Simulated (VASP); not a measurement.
Level of theory: PBEsol GGA, VASP's PBE PAW potentials (set 64) (plane waves; VASP 6.6.1).

A VASP calculation is set up with these files.

**INCAR**
```
ALGO = All
EDIFF = 1E-6
ENCUT = 520
GGA = PS
ISMEAR = 0
ISPIN = 2
ISYM = 0
LASPH = .TRUE.
LCHARG = .FALSE.
LORBIT = 10
LREAL = .FALSE.
LWAVE = .FALSE.
MAGMOM = 3
NELM = 200
NUPDOWN = 3
PREC = Normal
SIGMA = 0.01
SYSTEM = P atom
```

File KPOINTS:
```
Automatic mesh
0
Gamma
1 1 1
0 0 0
```

**POSCAR**
```
P atom
1.0
 12.0000000000   0.0000000000   0.0000000000
  0.0000000000  12.5000000000   0.0000000000
  0.0000000000   0.0000000000  13.0000000000
P
1
direct
  0.0000000000   0.0000000000   0.0000000000
```

POTCAR, in this order: P (PBE.64 set). Program: vasp_gam. Read from the step before: WAVECAR.

Output of the run:

File OUTCAR:
```
 ion  position               nearest neighbor table
   1  0.000  0.000  0.000-
 Subroutine IBZKPT returns following result:
 Found      1 irreducible k-points:

 Following reciprocal coordinates:
            Coordinates               Weight
  0.000000  0.000000  0.000000      1.000000
   k-points           NKPTS =      1   k-points in BZ     NKDIM =      1   number of bands    NBANDS=      8
   number of dos      NEDOS =    301   number of ions     NIONS =      1
   total plane-waves  NPLWV = 392000
   dimension x,y,z NGX =    70 NGY =   70 NGZ =   80
   dimension x,y,z NGXF=   140 NGYF=  140 NGZF=  160
   ions per type =               1
   PREC   = normal    normal or accurate (medium, high low for compatibility)
   ISTART =      1    job   : 0-new  1-cont  2-samecut
   ICHARG =      0    charge: 1-file 2-atom 10-const
   ISPIN  =      2    spin polarized calculation?
   LNONCOLLINEAR =      F non collinear calculations
   LSORBIT =      F    spin-orbit coupling
   INIWAV =      1    electr: 0-lowe 1-rand  2-diag
   ENCUT  =  520.0 eV  38.22 Ry    6.18 a.u.  22.31 23.24 24.17*2*pi/ulx,y,z
   NELM   =    200;   NELMIN=  2; NELMDL=  0     # of ELM steps
   EDIFF  = 0.1E-05   stopping-criterion for ELM
   LREAL  =      F    real-space projection
   NLSPLINE    = F    spline interpolate recip. space projectors
   LMAXMIX     =    2 max onsite mixed and CHGCAR
   VOSKOWN=      0    Vosko Wilk Nusair interpolation
   EDIFFG = 0.1E-04   stopping-criterion for IOM
   NSW    =      0    number of steps for IOM
   NBLOCK =      1;   KBLOCK =      1    inner block; outer block
   IBRION =     -1    ionic relax: 0-MD 1-quasi-New 2-CG
   NFREE  =      0    steps in history (QN), initial steepest desc. (CG)
   ISIF   =      2    stress and relaxation
   ISYM   =      0    0-nonsym 1-usesym 2-fastsym
   TEIN   =    0.0    initial temperature
   TEBEG  =    0.0;   TEEND  =   0.0 temperature during run
   SMASS  =  -3.00    Nose mass-parameter (am)
   PSTRESS=    0.0 pullay stress
   NELECT =       5.0000    total number of electrons
   EFERMI =   0.00;   METHOD = LEGACY
   ISMEAR =     0;   SIGMA  =   0.01  broadening in eV -4-tet -1-fermi 0-gaus
   IALGO  =     58    algorithm
   LDIAG  =      T    sub-space diagonalisation (order eigenvalues)
   IMIX   =      4    mixing-type and parameters
     AMIX     =   0.40;   BMIX     =  1.00
     AMIX_MAG =   1.60;   BMIX_MAG =  1.00
     AMIN     =   0.10
   GGA     = PS    functional components
   VOSKOWN =     0    Vosko Wilk Nusair interpolation
   LHFCALC =     F    Hartree Fock is set to
   LHFONE  =     F    Hartree Fock one center treatment
   AEXX    =    0.0000 exact exchange contribution
   IVDW    =     0    specifies the selected vdW correction
   LEPSILON=     F    determine dielectric tensor
   LRPA    =     F    only Hartree local field effects (RPA)
  energy-cutoff  :      520.00
  volume of cell :     1950.00
      direct lattice vectors                 reciprocal lattice vectors
    12.000000000  0.000000000  0.000000000     0.083333333  0.000000000  0.000000000
     0.000000000 12.500000000  0.000000000     0.000000000  0.080000000  0.000000000
     0.000000000  0.000000000 13.000000000     0.000000000  0.000000000  0.076923077
 k-point     1 :   0.0000 0.0000 0.0000  plane waves:   26244
 maximum number of plane-waves:     26244
```

**OSZICAR**
```
       N       E                     dE             d eps       ncg     rms           ort
SDA:   1    -0.185350741998E+01   -0.18535E+01    0.00000E+00     8   0.626E-02   0.000E+00
CGA:   2    -0.185603815379E+01   -0.25307E-02   -0.25250E-02     8   0.131E-02   0.288E-04
CGA:   3    -0.185644130356E+01   -0.40315E-03   -0.40452E-03     8   0.229E-03  -0.159E-04
CGA:   4    -0.185650879126E+01   -0.67488E-04   -0.67673E-04     8   0.360E-04  -0.265E-05
CGA:   5    -0.185651974464E+01   -0.10953E-04   -0.10986E-04     8   0.682E-05  -0.441E-06
CGA:   6    -0.185652216799E+01   -0.24234E-05   -0.24402E-05     8   0.159E-05  -0.140E-06
CGA:   7    -0.185652271522E+01   -0.54723E-06   -0.53328E-06     8   0.285E-06   0.162E-06
   1 F= -.18565227E+01 E0= -.18565227E+01  d E =-.488411E-26  mag=     3.0000
```

File OUTCAR:
```
------------------------ aborting loop because EDIFF is reached ----------------------------------------
  FORCE on cell =-STRESS in cart. coord.  units (eV):
  Direction    XX          YY          ZZ          XY          YZ          ZX
  --------------------------------------------------------------------------------------
  Total       -0.0034148     -0.0036603     -0.0036027     -0.0000001     -0.0000000      0.0000000
  in kB       -0.0028057     -0.0030074     -0.0029600     -0.0000001     -0.0000000      0.0000000
  external PRESSURE =      -0.0029244 kB  Pullay stress =       0.0000000 kB
  volume of cell :     1950.00
      direct lattice vectors                 reciprocal lattice vectors
    12.000000000  0.000000000  0.000000000     0.083333333  0.000000000  0.000000000
     0.000000000 12.500000000  0.000000000     0.000000000  0.080000000  0.000000000
     0.000000000  0.000000000 13.000000000     0.000000000  0.000000000  0.076923077
 POSITION                                       TOTAL-FORCE (eV/Angst)
 -----------------------------------------------------------------------------------
      0.00000      0.00000      0.00000         0.000000     -0.000000     -0.000000
 -----------------------------------------------------------------------------------
    total drift:                                0.000000     -0.000000     -0.000000
  FREE ENERGIE OF THE ION-ELECTRON SYSTEM (eV)
  ---------------------------------------------------
  free  energy   TOTEN  =        -1.8565227152 eV

  energy  without entropy=       -1.8565227152  energy(sigma->0) =       -1.85652272

 total charge

# of ion       s       p       d       tot
------------------------------------------
    1        1.148   1.185   0.000   2.333

 magnetization (x)

# of ion       s       p       d       tot
------------------------------------------
    1        0.018   1.185   0.000   1.202
```
(Selected blocks of OUTCAR.)

The total moment is held at 3 μB (NUPDOWN = 3), which gives the half-filled p shell of phosphorus's quartet ground state.

The cell is a free atom in a box.
